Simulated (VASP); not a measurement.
Output of a VASP run:

OSZICAR:
```
       N       E                     dE             d eps       ncg     rms          rms(c)
DAV:   1     0.131085296577E+03    0.13109E+03   -0.78718E+03   840   0.150E+03
DAV:   2    -0.112076300923E+02   -0.14229E+03   -0.13605E+03   892   0.423E+02
DAV:   3    -0.235835826883E+02   -0.12376E+02   -0.11586E+02  1340   0.115E+02
DAV:   4    -0.238171860805E+02   -0.23360E+00   -0.23328E+00  1280   0.139E+01
DAV:   5    -0.238187265231E+02   -0.15404E-02   -0.15397E-02  1080   0.100E+00    0.150E+01
DAV:   6    -0.195740620815E+02    0.42447E+01   -0.22522E+01  1404   0.543E+01    0.674E+00
DAV:   7    -0.193837960864E+02    0.19027E+00   -0.13739E+00  1320   0.132E+01    0.443E+00
DAV:   8    -0.193482433647E+02    0.35553E-01   -0.50714E-01  1292   0.103E+01    0.269E+00
DAV:   9    -0.193227798784E+02    0.25463E-01   -0.37645E-02  1308   0.296E+00    0.942E-01
DAV:  10    -0.193187073733E+02    0.40725E-02   -0.12923E-02  1312   0.166E+00    0.160E-01
DAV:  11    -0.193186401771E+02    0.67196E-04   -0.54854E-04  1380   0.431E-01    0.432E-02
DAV:  12    -0.193186350880E+02    0.50891E-05   -0.70637E-05  1336   0.156E-01    0.101E-02
DAV:  13    -0.193186335442E+02    0.15438E-05   -0.81575E-06  1360   0.380E-02    0.147E-03
DAV:  14    -0.193186334763E+02    0.67935E-07   -0.12786E-07   540   0.514E-03
   1 F= -.19318633E+02 E0= -.19318511E+02  d E =-.193186E+02
       N       E                     dE             d eps       ncg     rms          rms(c)
DAV:   1    -0.194631288425E+02   -0.14450E+00   -0.49367E+00   852   0.367E+01    0.357E+00
DAV:   2    -0.193410710494E+02    0.12206E+00   -0.22167E-01  1240   0.803E+00    0.120E+00
DAV:   3    -0.193172966550E+02    0.23774E-01   -0.83281E-02  1256   0.452E+00    0.383E-01
DAV:   4    -0.193171527621E+02    0.14389E-03   -0.73853E-04  1304   0.403E-01    0.199E-01
DAV:   5    -0.193171020876E+02    0.50675E-04   -0.23002E-04  1008   0.162E-01    0.115E-02
DAV:   6    -0.193171028847E+02   -0.79716E-06   -0.17643E-05  1288   0.635E-02    0.518E-03
DAV:   7    -0.193171018537E+02    0.10310E-05   -0.56967E-07   464   0.100E-02    0.227E-03
DAV:   8    -0.193171017553E+02    0.98461E-07   -0.27378E-07   432   0.122E-02
   2 F= -.19317102E+02 E0= -.19316986E+02  d E =0.153172E-02
       N       E                     dE             d eps       ncg     rms          rms(c)
DAV:   1    -0.193647659618E+02   -0.47664E-01   -0.14172E+00   856   0.198E+01    0.188E+00
DAV:   2    -0.193302594595E+02    0.34507E-01   -0.64196E-02  1240   0.439E+00    0.628E-01
DAV:   3    -0.193237710184E+02    0.64884E-02   -0.23539E-02  1248   0.219E+00    0.179E-01
DAV:   4    -0.193236809214E+02    0.90097E-04   -0.32393E-04  1388   0.277E-01    0.129E-01
DAV:   5    -0.193236470508E+02    0.33871E-04   -0.69407E-05   960   0.984E-02    0.766E-03
DAV:   6    -0.193236468902E+02    0.16055E-06   -0.68749E-06  1216   0.276E-02
   3 F= -.19323647E+02 E0= -.19323530E+02  d E =-.501341E-02
```

**OUTCAR**
```
------------------------ aborting loop because EDIFF is reached ----------------------------------------
  FORCE on cell =-STRESS in cart. coord.  units (eV):
  Direction    XX          YY          ZZ          XY          YZ          ZX
  --------------------------------------------------------------------------------------
  Total       -0.0001043     -0.0001043     -0.0001043      0.0000000     -0.0000000      0.0000000
  in kB       -0.0074709     -0.0074709     -0.0074709      0.0000000     -0.0000000      0.0000000
  external PRESSURE =      -0.0074709 kB  Pullay stress =       0.0000000 kB
  volume of cell :       22.37
      direct lattice vectors                 reciprocal lattice vectors
     0.000000000  2.236256455  2.236256455    -0.223587952  0.223587952  0.223587952
     2.236256455  0.000000000  2.236256455     0.223587952 -0.223587952  0.223587952
     2.236256455  2.236256455 -0.000000000     0.223587952  0.223587952 -0.223587952
 POSITION                                       TOTAL-FORCE (eV/Angst)
 -----------------------------------------------------------------------------------
      0.00000      0.00000      0.00000         0.000000      0.000000      0.000000
      2.23626      2.23626      2.23626        -0.000000     -0.000000     -0.000000
 -----------------------------------------------------------------------------------
    total drift:                                0.000000     -0.000000     -0.000000
  FREE ENERGIE OF THE ION-ELECTRON SYSTEM (eV)
  ---------------------------------------------------
  free  energy   TOTEN  =       -19.3236468902 eV

  energy  without entropy=      -19.3234139582  energy(sigma->0) =      -19.32353042

 reached required accuracy - stopping structural energy minimisation
```
(Selected blocks of OUTCAR.)

File POSCAR:
```
ScN
1
    0.0000000000     2.2500000000     2.2500000000
    2.2500000000     0.0000000000     2.2500000000
    2.2500000000     2.2500000000     0.0000000000
Sc N
1 1
Direct
  0.0000000000   0.0000000000   0.0000000000
  0.5000000000   0.5000000000   0.5000000000
```

Task: Reconstruct the remaining input files.

Result: This is not unique; one that fits is the input of the run itself, PBEsol GGA, plane waves, VASP's PBE PAW potentials (set 64).

**INCAR**
```
SYSTEM = ScN
PREC = Accurate; ENCUT = 520; LREAL = F
LASPH = T
EDIFF = 1E-6; NELM = 100; ALGO = Normal
LMAXMIX = 4
ISMEAR = 0; SIGMA = 0.05
GGA = PS
IBRION = 2; NSW = 60; ISIF = 3
EDIFFG = -0.01
LWAVE = F; LCHARG = F
```

**KPOINTS**
```
Automatic mesh
0
Gamma
9 9 9
0 0 0
```

POTCAR, in this order: Sc_sv N (PBE.64 set). Program: vasp_std.

The compound is ScN in the rock salt structure. This run relaxes it. Symmetry was kept, so distortions that lower it aren't found.
